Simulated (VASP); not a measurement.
B2SbN:

```
CELL_PARAMETERS angstrom
1.62376 0.93748 5.32281
-1.62376 0.93748 5.32281
0.00000 -1.87495 5.32281
ATOMIC_POSITIONS crystal
N 0.00597 0.00597 0.00597
Sb 0.50043 0.50043 0.50043
B 0.64195 0.64195 0.64195
B 0.10165 0.10165 0.10165
```

The cell was built by a generator and needn't be a form met in nature.

Base run:

```yaml
Program: VASP 6.6.1
Functional: r2SCAN
Potentials_or_basis: VASP PAW PBE potentials, release 64 (N, Sb, B)
Cutoff: 520 eV
k_mesh: 8 × 8 × 8
Occupations: fermi-dirac, width 0.02 eV
Spin: no spin polarisation
```

Its results: band gap on the k mesh none (metal or under the smearing width); pressure 0.8 GPa; largest force 0.071 eV/Å.

**Question.** The run is repeated on the same cell with these changes: functional from r2SCAN to PBE. What comes out?

**Answer.** Band gap on the k mesh none (metal or under the smearing width); pressure 2.4 GPa; largest force 0.275 eV/Å.

Caveats: the PAW data sets were made with another functional, which shifts forces and pressure a little (some runs).

Wall time of the runs with 4 atoms in the input: PBE single point, 67 s; r2SCAN single point, 4.7 min. They ran on one MPI rank of AMD EPYC 9R45 (Zen 5). Launch command: `mpirun -np 1 vasp_std > vasp.out`. The times give a sense of scale, and aren't a controlled comparison. The hosts were shared with other jobs, which can slow a run.
